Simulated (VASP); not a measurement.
# PbZrO3 (001), ZrO2 faces, 5 units in VASP, part 2 of 2

Wanted: how PbZrO3 (001), ZrO2 faces, 5 units relaxes, and what it costs to take an electron out.

VASP 6.6.1; PBE; plane waves and PAW (Zr_sv, O, Pb).

So far. Step 3 (Vacuum level and density of states): The vacuum level lies 4.50 eV above the highest filled level at the upper face; both faces agree, as the slab has next to no dipole. Step 4 (The slab in a field, field -0.1): Energy at zero smearing: -223.47864 eV.

## Step 5: The slab in a field, field 0.1

Contents of INCAR:

```
SYSTEM = Zr6Pb5O17
PREC = Normal
ENCUT = 400
EDIFF = 1E-06
NELM = 120
ISMEAR = 0
SIGMA = 0.05
LREAL = Auto
ALGO = Fast
GGA = PE
NBANDS = 116
LASPH = .TRUE.
LORBIT = 11
LWAVE = .FALSE.
LCHARG = .FALSE.
KPAR = 4
IDIPOL = 3
LDIPOL = .TRUE.
DIPOL = 0.5 0.5 0.5
EFIELD = 0.1
LVHAR = .TRUE.
```

Contents of POSCAR:

```
Zr6Pb5O17
1.0
    4.1600000000      0.0000000000      0.0000000000
    0.0000000000      4.1600000000      0.0000000000
    0.0000000000      0.0000000000     38.8000000000
Zr O Pb
6 17 5
Direct
    0.5000000000      0.5000000000      0.2333375484
    0.5000000000      0.5000000000      0.3392347527
    0.5000000000      0.5000000000      0.4462532642
    0.5000000000      0.5000000000      0.5537467358
    0.5000000000      0.5000000000      0.6607652473
    0.5000000000      0.5000000000      0.7666624516
    0.0000000000      0.5000000000      0.2312078601
    0.5000000000      0.0000000000      0.2312078601
    0.5000000000      0.5000000000      0.2833727056
    0.0000000000      0.5000000000      0.3385118841
    0.5000000000      0.0000000000      0.3385118841
    0.5000000000      0.5000000000      0.3919590548
    0.0000000000      0.5000000000      0.4460280940
    0.5000000000      0.0000000000      0.4460280940
    0.5000000000      0.5000000000      0.5000000000
    0.0000000000      0.5000000000      0.5539719060
    0.5000000000      0.0000000000      0.5539719060
    0.5000000000      0.5000000000      0.6080409452
    0.0000000000      0.5000000000      0.6614881159
    0.5000000000      0.0000000000      0.6614881159
    0.5000000000      0.5000000000      0.7166272944
    0.0000000000      0.5000000000      0.7687921399
    0.5000000000      0.0000000000      0.7687921399
    0.0000000000      0.0000000000      0.2782006766
    0.0000000000      0.0000000000      0.3906585323
    0.0000000000      0.0000000000      0.5000000000
    0.0000000000      0.0000000000      0.6093414677
    0.0000000000      0.0000000000      0.7217993234
```

Contents of KPOINTS:

```
Automatic mesh
0
Gamma
6 6 1
0 0 0
```

The projector-augmented-wave data sets are Zr_sv, O and Pb (PBE family, release 64).

On the command line:

```sh
$ mpirun -np 4 vasp_std
```

Elapsed: 3.9 min, on 4 MPI ranks of AMD EPYC 7R43, shared host; peak memory 1.9 GiB; 16 min of CPU time.

Numbers from this step:

* electronic cycles: 33
* Fermi energy: 1.322 eV
* dipole moment: 0, 0, 0.1903 e·Å

The planar average of the electrostatic potential oscillates, so the rows of the table below give means over windows of 2.12 Å about each position, cut where the curve ends. Its maxima inside the range that stand out by 2 % of the span (Å: eV): 0.4: 5.07, 10.0: -3.19, 12.0: 1.89, 14.1: -0.568, 16.3: 0.748, 18.3: 0.154, 20.5: 0.120, 22.5: 0.655, 24.7: -0.726, 26.8: 1.66, 28.8: -3.47, 32.1: 3.84. Its minima: 9.0: -13.5, 10.9: -7.77, 13.1: -13.1, 15.2: -7.51, 17.3: -13.1, 19.4: -7.52, 21.5: -13.2, 23.6: -7.64, 25.7: -13.3, 27.9: -8.04, 29.8: -13.8, 38.4: 3.26.

Zero at the Fermi level. Planar average of the electrostatic potential against height; means over each step:

| height (Å) | planar average of the electrostatic potential (eV) |
| --- | --- |
| 1.06 | 4.93 |
| 3.18 | 4.79 |
| 5.30 | 4.57 |
| 7.42 | 3.07 |
| 9.54 | -7.48 |
| 11.66 | -2.99 |
| 13.78 | -6.12 |
| 15.90 | -3.72 |
| 18.02 | -5.65 |
| 20.14 | -4.14 |
| 22.26 | -5.34 |
| 24.38 | -4.85 |
| 26.50 | -4.55 |
| 28.62 | -6.64 |
| 30.74 | -1.91 |
| 32.86 | 3.79 |
| 34.98 | 3.60 |
| 37.10 | 3.39 |

Energy at zero smearing: -223.47864 eV.

## Step 6: Putting the energies together

This step: slab, PBE; plane waves and PAW (VASP 6.6.1).

No new run; the numbers come from the runs before.

This step gave:

```yaml
polarisability_per_area_of_the_slab_or_monolayer: 1.583 Å
ionisation_potential_at_the_upper_face: 4.502 eV
```

VASP counts both for electrons: a positive EFIELD is a field along -c, and a positive dipole, in electrons times A, points along -c. Field, by row:

| EFIELD (eV/Å) | dipole along z (e Å) | energy change (eV) |
| --- | --- | --- |
| -0.1 | -0.1903 | -0.009512 |
| 0 | 0 | 0 |
| 0.1 | 0.1903 | -0.009512 |

The polarisability is the slope of the dipole against the field, as a volume for each unit of area.

## Step 7: Slab, other settings: ALGO = "Conjugate"

This step: PBE; plane waves and PAW (Zr_sv, O, Pb) (VASP 6.6.1).

The run is repeated with some settings moved, to see what they change.

Changes to INCAR since step 5:

```diff
@@ -8,3 +8,3 @@
 LREAL = Auto
-ALGO = Fast
+ALGO = Conjugate
 GGA = PE
@@ -19,3 +19,3 @@
 DIPOL = 0.5 0.5 0.5
-EFIELD = 0.1
 LVHAR = .TRUE.
+LVACPOTAV = .TRUE.
```

POSCAR is that of step 5.

KPOINTS is that of step 5.

On the command line:

```sh
$ mpirun -np 4 vasp_std
```

Elapsed: 3.9 min, on 4 MPI ranks; peak memory 3.5 GiB; 16 min of CPU time.

ALGO acts on the way to self-consistency or on speed; a fully converged result doesn't depend on them, though slow mixing can meet EDIFF with the stress still off.

Numbers from this step:

| Item | Value |
| --- | --- |
| electronic cycles | 35 |
| free energy (TOTEN) | -223.4691 eV |
| Fermi energy | 1.318 eV |
| dipole moment | 0, 0, 0 e·Å |
| vacuum levels | 5.472, 5.472 eV |
| gap on the k-mesh | 2.376 eV |
| least direct gap on the k-mesh | 2.588 eV |

Settings moved on purpose: ALGO = Conjugate.

The two runs compared:

| quantity | this run | the run it repeats | difference |
| --- | --- | --- | --- |
| energy at zero smearing (eV) | -223.47 | -223.47 | 1.6e-6 |
| free energy (TOTEN) (eV) | -223.47 | -223.47 | 1.6e-6 |
| Fermi energy (eV) | 1.3181 | 1.1876 | 0.131 |
| gap on the k-mesh (eV) | 2.3763 | 2.3764 | -1.0e-4 |
| electronic cycles | 35 | 34 | 1 |

The energy stays within 0.1 meV an atom.

## Step 8: The ladder

Times are for 4 MPI ranks of AMD EPYC 7R43, shared host. The series side by side:

| no. | run | electronic cycles | VBM (eV) | CBM (eV) | gap on the k-mesh (eV) | least direct gap on the k-mesh (eV) | time | memory (GiB) |
| --- | --- | --- | --- | --- | --- | --- | --- | --- |
| 1 | work function of the clean slab | 34 | 0.9714 | 3.348 | 2.376 | 2.588 | 4.8 min | 0.82 |
| 2 | field series | 32 | 1.023 | 3.322 | 2.299 | 2.554 | 3.7 min | 1.9 |
| 3 | field series | 33 | 1.023 | 3.322 | 2.299 | 2.554 | 3.9 min | 1.9 |
| 4 | slab, other settings | 35 | 0.972 | 3.348 | 2.376 | 2.588 | 3.9 min | 3.5 |

## Step 9: Summary of results

```json
{
  "ionisation potential of the clean slab": "4.50 eV",
  "polarisability per area of the slab or monolayer": "1.58 Å"
}
```

**Reading.** The ionisation potential is 4.50 eV at both faces. The slab's composition differs from the bulk's (PbZrO3). The atom that ends on top (O) moved outwards by 0.03 Å, counted from the mean of all atoms. Semilocal band edges put the ionisation potential too low and the gap too small. Spin-orbit coupling is left out, which matters for the heavy elements here. The cell in the plane was kept as given and was not relaxed here. The slab has a gap, so the level below the vacuum is counted from the highest filled level.

[Lines on the potential files, build, host, timing and source positions are cut from VASP's logs without a mark.]

[Logs are printed without paths, hosts, clocks, repeated set-up lines and the standing remarks that a program may print on its own settings, such as how far it seeks lower states.]

[Hosts, paths, dates, database ids (printed as entryN), source tags and the programs' standing remarks are cut or masked in the printed files.]

[Runs that stopped without an error message from VASP are left out.]

[In band tables of VASP the shares of atoms and orbitals are scaled to a sum of 1 inside the atoms' spheres.]
